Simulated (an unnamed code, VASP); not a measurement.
## Cross-check of B16N15 between VASP and the unnamed code

Wanted: the spread between two codes on one cell, functional and k mesh. The cell is taken from a series of runs on this material, whose earlier steps may have relaxed or scaled it; both programs get it as it stands.

Main program and level: unnamed code; plane waves, with VASP 6.6.1 beside it; G0W0 gap at PBE.

## 1. Set-up

The cell holds 31 atoms: 16 B and 15 N. Its edges and angles: a = 6.261 Å, b = 6.261 Å, c = 6.261 Å, α = 109.5°, β = 109.5°, γ = 109.5°. It derives from BN. Nearest the centre at fractional (0.000, 0.250, 0.000): B1 at 1.92 Å, B2 at 1.92 Å, B16 at 1.92 Å, B5 at 1.92 Å, N25 at 2.54 Å, N23 at 2.54 Å, N21 at 2.54 Å, N17 at 2.54 Å. The cell carries charge +3.

As a file:

```xyz
31
Lattice="-3.6150 3.6150 -3.6150 3.6150 3.6150 3.6150 3.6150 -3.6150 -3.6150" Properties=species:S:1:pos:R:3 pbc="T T T"
B     3.4098    3.4098    3.4098
B     2.0127    2.0127   -0.2052
B     0.0314    0.0314   -3.6266
B     1.7761    1.7761   -3.6266
B    -1.6023    3.4098   -1.6023
B     3.6034    1.7761    1.7761
B     1.7761    0.0314   -1.7959
B     3.6464    1.8191   -1.8389
B     0.0314    3.6034    0.0314
B     1.7761    5.4341    0.0314
B     3.6034    0.0314    0.0314
B     5.4341    1.7761    0.0314
B     1.7761    3.6034    1.7761
B     0.0314    1.7761   -1.7959
B     1.8191    3.6464   -1.8389
B     3.4098   -1.6023   -1.6023
N     2.7001    2.7001    0.8951
N     0.9038    0.9038   -2.7113
N     2.7224    2.7224   -2.7199
N    -0.9149    4.5101   -0.9149
N     0.8951   -0.8926   -0.8926
N     2.7001    0.9124   -0.8926
N     0.9124   -0.8926   -4.5299
N     0.9038    4.5188    0.9038
N    -0.9149    2.7224   -2.7026
N     4.5188    0.9038    0.9038
N     2.7224   -0.9149   -2.7026
N    -0.8926    0.8951   -0.8926
N     0.9124    2.7001   -0.8926
N    -0.8926    0.9124   -4.5299
N     4.5101   -0.9149   -0.9149
```

## 2. VASP: G0W0 gap, PBE

Quasiparticle shifts depend on high empty states and on the cores, so they are the hardest test of two PAW sets.

Lines of VASP's logs that name or quote its potential files are left out.

Contents of INCAR:

```
SYSTEM = B16N15
PREC = Accurate
ENCUT = 450
ISMEAR = 0
SIGMA = 0.01
LREAL = Auto
GGA = PE
NELECT = 120
NBANDS = 189
ALGO = EVGW0
NELMGW = 1
ENCUTGW = 62
NOMEGA = 64
PRECFOCK = Fast
NBANDSGW = 68
LWAVE = .FALSE.
LCHARG = .FALSE.
```

Contents of POSCAR:

```
B16N15
1.0
   -3.6150000000      3.6150000000     -3.6150000000
    3.6150000000      3.6150000000      3.6150000000
    3.6150000000     -3.6150000000     -3.6150000000
B N
16 15
Direct
    0.0000000000      0.9432229741      0.0000000000
    0.3067770259      0.5567770259      0.3067770259
    0.5059499028      0.0086784844      0.5059499028
    0.7472714184      0.4913215156      0.7472714184
    0.6932229741      0.2500000000      0.0000000000
    0.0000000000      0.7440500972      0.2527285816
    0.2527285816      0.2500000000      0.4940500972
    0.5059499028      0.7559499028      0.7586784844
    0.4940500972      0.5027285816      0.0000000000
    0.7472714184      0.9972714184      0.2413215156
    0.0000000000      0.5027285816      0.4940500972
    0.2413215156      0.9972714184      0.7472714184
    0.2527285816      0.7440500972      0.0000000000
    0.4940500972      0.2500000000      0.2527285816
    0.7586784844      0.7559499028      0.5059499028
    0.0000000000      0.2500000000      0.6932229741
    0.2496616464      0.7469227524      0.2496616464
    0.5000000000      0.2500000000      0.5000000000
    0.7527388940      0.7530772476      0.7527388940
    0.7503383536      0.4972611060      0.0000000000
    0.0000000000      0.0003383536      0.2472611060
    0.2496616464      0.4996616464      0.4969227524
    0.5030772476      0.0027388940      0.7527388940
    0.5000000000      0.7500000000      0.0000000000
    0.7503383536      0.2500000000      0.2472611060
    0.0000000000      0.7500000000      0.5000000000
    0.2472611060      0.2500000000      0.7503383536
    0.2472611060      0.0003383536      0.0000000000
    0.4969227524      0.4996616464      0.2496616464
    0.7527388940      0.0027388940      0.5030772476
    0.0000000000      0.4972611060      0.7503383536
```

Contents of KPOINTS:

```
Automatic mesh
0
Gamma
3 3 3
0 0 0
```

PAW data sets: B_GW and N_GW (PBE family, release 64).

Run with:

```bash
export OMP_NUM_THREADS=4
mpirun -np 1 vasp_std
```

Numbers of over 12 decimals in the logs are rounded to 6 here.

Log:

```text
[banner, memory and clock lines left out]
running    1 mpi-ranks, on    1 nodes
[...]
Offloading initialized ...    1 GPUs detected
[...]
|                                                                             |
|           W    W    AA    RRRRR   N    N  II  N    N   GGGG   !!!           |
|           W    W   A  A   R    R  NN   N  II  NN   N  G    G  !!!           |
|           W    W  A    A  R    R  N N  N  II  N N  N  G       !!!           |
|           W WW W  AAAAAA  RRRRR   N  N N  II  N  N N  G  GGG   !            |
|           WW  WW  A    A  R   R   N   NN  II  N   NN  G    G                |
|           W    W  A    A  R    R  N    N  II  N    N   GGGG   !!!           |
|                                                                             |
|     The default for ENCUTGWSOFT is different in this version of VASP.       |
|     please manually set ENCUTGWSOFT =62 in the INCAR file.                  |
|                                                                             |

[...]

 allocating  64 responsefunctions rank=   212
 shmem allocating  64 responsefunctions rank=   212
 response function shared by NCSHMEM nodes    1
 Doing            64  frequencies on each core in blocks of            64
NQ=   1    0.0000    0.0000    0.0000,
|.........|.........|.........|.........|.........|.........|.........|.........
 performed        520000 updates of chi_q(r,r)
 total number of BLAS operations        168.32 Gflops
NQ=   2    0.3333    0.0000    0.0000,
|.........|.........|.........|.........|.........|.........|.........|.........
 performed       1503000 updates of chi_q(r,r)
 total number of BLAS operations        464.42 Gflops
NQ=   3    0.3333    0.3333    0.0000,
|.........|.........|.........|.........|.........|.........|.........|.........
 performed       2306000 updates of chi_q(r,r)
 total number of BLAS operations        747.91 Gflops
NQ=   4   -0.3333    0.3333    0.3333,
|.........|.........|.........|.........|.........|.........|.........|.........
 performed       3135000 updates of chi_q(r,r)
 total number of BLAS operations       1046.05 Gflops
 resolving degeneracies of screened two electron integrals

 calculate QP shifts <psi_nk| G(iteration)W_0 |psi_nk>: iteration 1
 entering main loop
[key lines of the parts left out:]
E-fermi :   7.1624
```

From OUTCAR (step 2):

```text
 QP shifts <psi_nk| G(iteration)W_0 |psi_nk>: iteration 1
 for sc-GW calculations column KS-energies equals QP-energies in previous step
 and V_xc(KS)=  KS-energies - (<T + V_ion + V_H > + <T+V_H+V_ion>^1  + <V_x>^1)
 k-point   1 :       0.0000    0.0000    0.0000
  band No.  KS-energies  QP-energies   sigma(KS)   V_xc(KS)     V^pw_x(r,r')   Z            occupation Imag(sigma)
    ...
     57       5.3389       5.3287     -17.3034     -17.2909     -21.1862       0.8200       2.0000       0.0757
     58       6.3409       6.4508     -17.6509     -17.7840     -21.4201       0.8257       2.0000       0.0697
     59       6.3409       6.4508     -17.6509     -17.7840     -21.4201       0.8257       2.0000       0.0697
     60       6.3409       6.4508     -17.6509     -17.7840     -21.4201       0.8257       2.0000       0.0697
     61       7.9117       9.0362      -9.7847     -11.1210      -6.4200       0.8414       0.0000      -0.0542
     62      12.2529      13.7139     -10.7096     -12.4292      -7.0541       0.8496       0.0000      -0.0587
     63      12.2529      13.7139     -10.7096     -12.4292      -7.0541       0.8496       0.0000      -0.0587
     64      12.3693      13.6275     -10.4257     -11.9277      -6.5345       0.8377       0.0000      -0.0830
    ...

[... 3 further parts left out ...]
[key lines of the parts left out:]
E-fermi :   7.1624
```

The cell is charged against a uniform background.

(Continued in part 2 of 2.)

[Lines on the potential files, build, host, timing and source positions are cut from VASP's logs without a mark.]

[Logs are printed without paths, hosts, clocks, repeated set-up lines and the standing remarks that a program may print on its own settings, such as how far it seeks lower states.]

[Hosts, paths, dates, database ids (printed as entryN), source tags and the programs' standing remarks are cut or masked in the printed files.]
